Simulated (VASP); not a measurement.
Output of a VASP run:

**OSZICAR**
```
       N       E                     dE             d eps       ncg     rms          rms(c)
DAV:   1     0.101666253540E+02    0.10167E+02   -0.28295E+03   320   0.727E+02
DAV:   2    -0.532299236952E+01   -0.15490E+02   -0.15179E+02   432   0.684E+01
DAV:   3    -0.572266219635E+01   -0.39967E+00   -0.39967E+00   424   0.119E+01
DAV:   4    -0.572526604131E+01   -0.26038E-02   -0.26038E-02   512   0.105E+00
DAV:   5    -0.572526785674E+01   -0.18154E-05   -0.18154E-05   408   0.274E-02    0.364E+00
DAV:   6    -0.526927055412E+01    0.45600E+00   -0.11808E+00   336   0.456E+00    0.207E+00
DAV:   7    -0.521667949512E+01    0.52591E-01   -0.39589E-01   408   0.285E+00    0.973E-01
DAV:   8    -0.522024449384E+01   -0.35650E-02   -0.10177E-02   360   0.894E-01    0.211E-01
DAV:   9    -0.522026189751E+01   -0.17404E-04   -0.77101E-05   488   0.703E-02    0.131E-01
DAV:  10    -0.522032086507E+01   -0.58968E-04   -0.11725E-04   344   0.741E-02    0.336E-02
DAV:  11    -0.522031795380E+01    0.29113E-05   -0.51201E-06   464   0.113E-02    0.156E-02
DAV:  12    -0.522031727003E+01    0.68377E-06   -0.68698E-06   320   0.125E-02    0.592E-03
DAV:  13    -0.522031724093E+01    0.29092E-07   -0.16653E-07   360   0.310E-03
   1 F= -.52203172E+01 E0= -.52203172E+01  d E =0.000000E+00
```

**OUTCAR**
```
------------------------ aborting loop because EDIFF is reached ----------------------------------------
  FORCE on cell =-STRESS in cart. coord.  units (eV):
  Direction    XX          YY          ZZ          XY          YZ          ZX
  --------------------------------------------------------------------------------------
  Total       -0.0171185     -0.0171185     -0.0171185      0.0000000     -0.0000000      0.0000000
  in kB       -0.4291993     -0.4291993     -0.4291993      0.0000000     -0.0000000      0.0000000
  external PRESSURE =      -0.4291993 kB  Pullay stress =       0.0000000 kB
  volume of cell :       63.90
      direct lattice vectors                 reciprocal lattice vectors
     0.000000000  3.173184601  3.173184601    -0.157570410  0.157570410  0.157570410
     3.173184601  0.000000000  3.173184601     0.157570410 -0.157570410  0.157570410
     3.173184601  3.173184601  0.000000000     0.157570410  0.157570410 -0.157570410
  FREE ENERGIE OF THE ION-ELECTRON SYSTEM (eV)
  ---------------------------------------------------
  free  energy   TOTEN  =        -5.2203172409 eV

  energy  without entropy=       -5.2203172409  energy(sigma->0) =       -5.22031724

 total charge

# of ion       s       p       d       tot
------------------------------------------
    1        0.175   0.140   0.024   0.339
    2        0.175   0.140   0.024   0.339
    3        0.753   0.959   0.000   1.712
--------------------------------------------------
tot          1.104   1.238   0.047   2.390

 Electric field gradients after diagonalization (V/A^2)
 (convention: |V_zz| > |V_xx| > |V_yy|)
----------------------------------------------------------------------
 ion       V_xx      V_yy      V_zz     asymmetry (V_yy - V_xx)/ V_zz
----------------------------------------------------------------------
   1       0.000     0.000    -0.000       0.000
   2       0.000     0.000    -0.000       0.000
   3      -0.000    -0.000     0.000       0.000
```
(Selected blocks of OUTCAR.)

### POSCAR
```
Mg2Si
1
    0.0000000000     3.1731846011     3.1731846011
    3.1731846011     0.0000000000     3.1731846011
    3.1731846011     3.1731846011    -0.0000000000
Mg Si
2 1
Direct
  0.2500000000   0.2500000000   0.2500000000
  0.7500000000   0.7500000000   0.7500000000
  0.0000000000   1.0000000000   1.0000000000
```

Task: Write an INCAR and KPOINTS that could have produced this output.

Result: Several could match; the one computed here: the input of the run itself, vdW-DF-cx, plane waves, VASP's PBE PAW potentials (set 64).

**INCAR**
```
# general
SYSTEM   = Mg2Si
PREC     = Accurate
ENCUT    = 520   # plane-wave cut-off (eV)
LREAL    = F   # projection in real space or not
LASPH    = T

# electronic loop
EDIFF    = 1E-7   # SCF stop (eV)
NELM     = 100
ALGO     = Normal   # blocked Davidson

# smearing
ISMEAR   = -5   # tetrahedra, Bloechl

# functional
GGA      = CX
LUSE_VDW = T
AGGAC    = 0.0

# ions
ISIF     = 2

# output
LWAVE    = F
LCHARG   = T
LORBIT   = 11
NEDOS    = 601   # DOS grid

# other
LEFG     = T
```

### KPOINTS
```
Automatic mesh
0
Gamma
7 7 7
0 0 0
```

POTCAR, in this order: Mg Si (PBE.64 set). Program: vasp_std.

The compound is Mg2Si in the antifluorite structure. It was relaxed first.
